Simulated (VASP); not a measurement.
# LuP (I-4m2) in VASP: further runs

Runs on LuP. Level: r2SCAN. Tasks: single point.

Everything below comes from runs of VASP 6.6.1. Logs are shortened: lines on timing, memory, paths and dates and some standing lists are left out, and cuts for length are marked.

### Step 1. The cell of the first run

The structure is tetragonal, space group I-4m2 (No. 119). The conventional cell has a = 4.340 Å, b = 4.340 Å, c = 6.250 Å, α = 90.00°, β = 90.00°, γ = 90.00°. Lu (site symmetry -4m2) is surrounded by 4 P at 2.67 Å. P (site symmetry -4m2) has 4 Lu at 2.67 Å as nearest neighbours.

The cell was built by a generator and needn't be a form met in nature.

### Step 2. Single point, r2SCAN (uniaxial_z strain +1.8%)

POSCAR

```
LuP
1.0
    0.0000000000      3.0687482029      3.1252131699
    3.0687482029      0.0000000000      3.1252131699
    3.0687482029      3.0687482029      0.0000000000
Lu P
1 1
Direct
    0.0000000000      0.0000000000      0.0000000000
    0.2500000000      0.2500000000      0.2500000000
```

INCAR.step1

```
ALGO     = Normal         # electronic algorithm
EDIFF    = 1E-4           # SCF threshold, eV
ENCUT    = 520            # plane-wave cutoff, eV
GGA      = PE             # functional
ISMEAR   = 0              # smearing method
LASPH    = T              # aspherical terms in the spheres
LCHARG   = F              # write CHGCAR
LREAL    = F              # projectors in reciprocal space
LWAVE    = T              # write WAVECAR
NBANDS   = 22             # bands
NELM     = 100            # most SCF steps
PREC     = Accurate       # precision mode
SIGMA    = 0.01           # smearing width, eV
```

INCAR.step2

```
ALGO     = Normal         # electronic algorithm
EDIFF    = 1E-6           # SCF threshold, eV
ENCUT    = 520            # plane-wave cutoff, eV
ISIF     = 2              # what is computed and relaxed
ISMEAR   = 0              # smearing method
ISTART   = 1            
LASPH    = T              # aspherical terms in the spheres
LCHARG   = F              # write CHGCAR
LMIXTAU  = T            
LREAL    = F              # projectors in reciprocal space
LWAVE    = F              # write WAVECAR
METAGGA  = R2SCAN         # meta-GGA
NBANDS   = 22             # bands
NELM     = 100            # most SCF steps
PREC     = Accurate       # precision mode
SIGMA    = 0.01           # smearing width, eV
```

KPOINTS

```
k-points
0
Gamma
  8 8 8
```

Potentials or basis: VASP PAW PBE potentials, release 64 (Lu, P).

On the command line:

```
> cat potpaw_PBE.64/Lu/POTCAR potpaw_PBE.64/P/POTCAR > POTCAR
> cp INCAR.step1 INCAR
> mpirun -np 1 vasp_std > vasp.out
> cp INCAR.step2 INCAR
> mpirun -np 1 vasp_std > vasp.out
```

OUTCAR:

```text
EDIFF = 1E-6
   ENCUT = 520
   ISIF = 2
   ISMEAR = 0
   ISTART = 1
   LASPH = T
   LREAL = F
   METAGGA = R2SCAN
   NELM = 100
   PREC = Accurate

 ion  position               nearest neighbor table
   1  0.000  0.000  0.000-   2 2.67   2 2.67   2 2.67   2 2.67
   2  0.250  0.250  0.250-   1 2.67   1 2.67   1 2.67   1 2.67

  LATTYP: Found a body centered tetragonal cell.
 ALAT       =     4.3398653280
 C/A-ratio  =     1.4402350920

  Lattice vectors:

 A1 = (  -3.0687482029,   0.0000000000,   3.1252131699)
 A2 = (   3.0687482029,   0.0000000000,   3.1252131699)
 A3 = (   0.0000000000,   3.0687482029,  -3.1252131699)

Analysis of symmetry for initial positions (statically):
=====================================================================
 Subroutine PRICEL returns:
 Original cell was already a primitive cell.

 Routine SETGRP: Setting up the symmetry group for a
 body centered tetragonal supercell.

 Subroutine GETGRP returns: Found  8 space group operations
 (whereof  8 operations were pure point group operations)
 out of a pool of 16 trial point group operations.

The static configuration has the point symmetry D_2d.

Analysis of symmetry for dynamics (positions and initial velocities):
=====================================================================
 Subroutine PRICEL returns:
 Original cell was already a primitive cell.

 Routine SETGRP: Setting up the symmetry group for a
 body centered tetragonal supercell.

 Subroutine GETGRP returns: Found  8 space group operations
 (whereof  8 operations were pure point group operations)
 out of a pool of 16 trial point group operations.

The dynamic configuration has the point symmetry D_2d.

 Subroutine INISYM returns: Found  8 space group operations
 (whereof  8 operations are pure point group operations),
 and found     1 'primitive' translations

----------------------------------------------------------------------------------------

                                     Primitive cell

  volume of cell :      58.8616

  direct lattice vectors                    reciprocal lattice vectors
     0.000000000  3.068748203  3.125213170    -0.162932886  0.162932886  0.159989086
     3.068748203  0.000000000  3.125213170     0.162932886 -0.162932886  0.159989086
     3.068748203  3.068748203  0.000000000     0.162932886  0.162932886 -0.159989086

  length of vectors
     4.379974074  4.379974074  4.339865328     0.280518731  0.280518731  0.280518731

[... 78 lines left out ...]
   ENCUT  =  520.0 eV  38.22 Ry    6.18 a.u.   8.14  8.14  8.07*2*pi/ulx,y,z
   NELM   =    100;   NELMIN=  2; NELMDL=  0     # of ELM steps
   EDIFF  = 0.1E-05   stopping-criterion for ELM
   LREAL  =      F    real-space projection
   EDIFFG = 0.1E-04   stopping-criterion for IOM
   NSW    =      0    number of steps for IOM
   IBRION =     -1    ionic relax: 0-MD 1-quasi-New 2-CG
   NFREE  =      0    steps in history (QN), initial steepest desc. (CG)
   ISIF   =      2    stress and relaxation
   ISYM   =      2    0-nonsym 1-usesym 2-fastsym
   POTIM  = 0.5000    time-step for ionic-motion
   TEBEG  =    0.0;   TEEND  =   0.0 temperature during run
   PSTRESS=    0.0 pullay stress
   NELECT =      30.0000    total number of electrons
   NUPDOWN=      -1.0000    fix difference up-down
   EMIN   =  10.00;   EMAX   =-10.00  energy-range for DOS
   EFERMI =   0.00;   METHOD = LEGACY
   ISMEAR =     0;   SIGMA  =   0.01  broadening in eV -4-tet -1-fermi 0-gaus
   EFERMI_NEDOS =   21; number of points for ismear=-14 and -15
   IALGO  =     38    algorithm
   IMIX   =      4    mixing-type and parameters
     AMIX     =   0.40;   BMIX     =  1.00
     AMIX_MAG =   1.60;   BMIX_MAG =  1.00
  volume/ion in A,a.u.               =      29.43       198.61
  Fermi-wavevector in a.u.,A,eV,Ry     =   1.307689  2.471174 23.266656  1.710051
  Thomas-Fermi vector in A             =   2.438407
   LORBIT       =      0    0 simple, 1 ext, 2 COOP (PROOUT), +10 PAW based schemes
   METAGGA = R2SCAN    functional components
   LHFCALC =     F    Hartree Fock is set to
   AEXX    =    0.0000 exact exchange contribution
   IVDW    =     0    specifies the selected vdW correction
   LEPSILON=     F    determine dielectric tensor
   LRPA    =     F    only Hartree local field effects (RPA)
 non-spin polarized calculation
 Gauss-broadening in eV      SIGMA  =   0.01
  energy-cutoff  :      520.00
  volume of cell :       58.86
 maximum number of plane-waves:      1604
 NGX is ok and might be reduce to    36
   NGX = 17   NGY = 17   NGZ = 17

 number of electron      29.9999994 magnetization

 Free energy of the ion-electron system (eV)
  ---------------------------------------------------
  ext. energy  EPLUGINS =         0.00000000
  ---------------------------------------------------
  free energy    TOTEN  =       -49.51523955 eV

  energy without entropy =      -49.51523955  energy(sigma->0) =      -49.51523955

 E-fermi :   0.8419     XC(G=0):  -9.6421

 val. band max:        0.7815814727   @ k =   0.5000   0.5000   0.0000
 cond. band min:       2.7097543432   @ k =   0.5000   0.5000   0.0000
 fundamental gap:      1.9281728705
 Fermi energy:         0.8419317771

 k-point     1 :       0.0000    0.0000    0.0000
  band No.  band energies     occupation
      1     -55.9206      2.00000
      2     -25.9226      2.00000
      3     -25.9224      2.00000
      4     -25.9126      2.00000
      5      -8.4958      2.00000
      6      -3.1118      2.00000
[... 589 lines left out ...]
     21       8.3439      0.00000
     22       9.8076      0.00000

 [... further k-points ...]

------------------------ aborting loop because EDIFF is reached ----------------------------------------

  FORCE on cell =-STRESS in cart. coord.  units (eV):
  Direction    XX          YY          ZZ          XY          YZ          ZX
  --------------------------------------------------------------------------------------
  -------------------------------------------------------------------------------------
  Total       -0.3013305     -0.3013305     -0.4018067      0.0000000      0.0000000      0.0000000
  in kB       -8.2020324     -8.2020324    -10.9369337      0.0000000      0.0000000      0.0000000
  external PRESSURE =      -9.1136661 kB  Pullay stress =       0.0000000 kB

 VOLUME and BASIS-vectors are now :
 -----------------------------------------------------------------------------
  energy-cutoff  :      520.00
  volume of cell :       58.86
      direct lattice vectors                 reciprocal lattice vectors
     0.000000000  3.068748203  3.125213170    -0.162932886  0.162932886  0.159989086
     3.068748203  0.000000000  3.125213170     0.162932886 -0.162932886  0.159989086
     3.068748203  3.068748203  0.000000000     0.162932886  0.162932886 -0.159989086

 POSITION                                       TOTAL-FORCE (eV/Angst)
 -----------------------------------------------------------------------------------
      0.00000      0.00000      0.00000         0.000000      0.000000      0.000000
      1.53437      1.53437      1.56261        -0.000000     -0.000000     -0.000000
 -----------------------------------------------------------------------------------
    total drift:                                0.000000      0.000000      0.000029

  FREE ENERGIE OF THE ION-ELECTRON SYSTEM (eV)
  ---------------------------------------------------
  free  energy   TOTEN  =       -49.5152395542 eV

  energy  without entropy=      -49.5152395542  energy(sigma->0) =      -49.51523955
```

OSZICAR.step1:

```text
N       E                     dE             d eps       ncg     rms          rms(c)
DAV:   1     0.146938482101E+03    0.14694E+03   -0.12325E+04  3526   0.419E+03
DAV:   2     0.329729095684E+00   -0.14661E+03   -0.13841E+03  2952   0.483E+02
DAV:   3    -0.123673989484E+02   -0.12697E+02   -0.12536E+02  3050   0.869E+01
DAV:   4    -0.129661635375E+02   -0.59876E+00   -0.59643E+00  3858   0.169E+01
DAV:   5    -0.129821539225E+02   -0.15990E-01   -0.15986E-01  3386   0.261E+00    0.661E+00
DAV:   6    -0.119993044671E+02    0.98285E+00   -0.17242E+00  4456   0.358E+01    0.364E+00
DAV:   7    -0.119584797062E+02    0.40825E-01   -0.69346E-01  3148   0.433E+00    0.173E+00
DAV:   8    -0.119627143201E+02   -0.42346E-02   -0.72622E-02  4064   0.317E+00    0.345E-01
DAV:   9    -0.119630343624E+02   -0.32004E-03   -0.47206E-03  4110   0.966E-01    0.171E-01
DAV:  10    -0.119632868139E+02   -0.25245E-03   -0.88948E-04  4026   0.324E-01    0.676E-02
DAV:  11    -0.119634553314E+02   -0.16852E-03   -0.34271E-04  2968   0.176E-01    0.292E-02
DAV:  12    -0.119634484725E+02    0.68589E-05   -0.28167E-05  1844   0.993E-02
   1 F= -.11963448E+02 E0= -.11963448E+02  d E =-.164365E-39
```

Wall time 3.8 min (1 thread of Intel Xeon Platinum 8488C (Sapphire Rapids), shared host); peak memory 0.26 GiB.

What came out:

```yaml
Free_energy: -49.5152 eV
Pressure: -0.9 GPa
Band_gap_on_the_k_mesh: 1.93 eV, direct
```

Caveat: the PAW data sets were made with another functional, which shifts forces and pressure a little; spin-orbit coupling is left out, which moves the levels of the heavy elements. A k mesh can miss the band edges.

### Step 3. Single point, r2SCAN (hydrostatic strain +5.9%)

POSCAR

```
LuP
1.0
    0.0000000000      3.2507249714      3.2507249714
    3.2507249714      0.0000000000      3.2507249714
    3.2507249714      3.2507249714      0.0000000000
Lu P
1 1
Direct
    0.0000000000      0.0000000000      0.0000000000
    0.2500000000      0.2500000000      0.2500000000
```

INCAR.step1

```
PREC = Accurate
ENCUT = 520
ISMEAR = 0
SIGMA = 0.01
LREAL = False
LASPH = True
NELM = 100
NBANDS = 22
GGA = PE
ALGO = Normal
EDIFF = 1E-4
LWAVE = True
LCHARG = False
```

INCAR.step2

```
PREC = Accurate
ENCUT = 520
EDIFF = 1E-6
ISMEAR = 0
SIGMA = 0.01
LREAL = False
LASPH = True
NELM = 100
ALGO = Normal
ISIF = 2
LWAVE = False
LCHARG = False
METAGGA = R2SCAN
LMIXTAU = True
NBANDS = 22
ISTART = 1
```

KPOINTS

```
Automatic mesh
0
Gamma
  8 8 8
```

Potentials or basis: VASP PAW PBE potentials, release 64 (Lu, P).

On the command line:

```
> cat potpaw_PBE.64/Lu/POTCAR potpaw_PBE.64/P/POTCAR > POTCAR
> cp INCAR.step1 INCAR
> mpirun -np 1 vasp_std > vasp.out
> cp INCAR.step2 INCAR
> mpirun -np 1 vasp_std > vasp.out
```

Wall time 2.2 min (1 thread of Intel Xeon Platinum 8488C (Sapphire Rapids), shared host); peak memory 0.25 GiB.

Results (log left out):

| Quantity | Value |
| --- | --- |
| Free energy | -49.2284 eV |
| Pressure | -7.9 GPa |
| Band gap on the k mesh | 2.16 eV, direct |

Levels at points of the mesh, in eV from the valence-band top:
| k point | band 13 | band 14 | band 15 | band 16 | band 17 | band 18 |
| --- | --- | --- | --- | --- | --- | --- |
| (0.00, 0.00, 0.00) | -0.45 | -0.45 | -0.45 | 2.96 | 4.09 | 4.09 |
| (0.50, 0.00, 0.00) | -1.81 | -0.22 | -0.22 | 3.82 | 4.39 | 4.39 |
| (0.50, 0.50, 0.00) | -1.95 | 0.00 | 0.00 | 2.16 | 3.52 | 5.10 |

Caveat: the PAW data sets were made with another functional, which shifts forces and pressure a little; spin-orbit coupling is left out, which moves the levels of the heavy elements. A k mesh can miss the band edges.
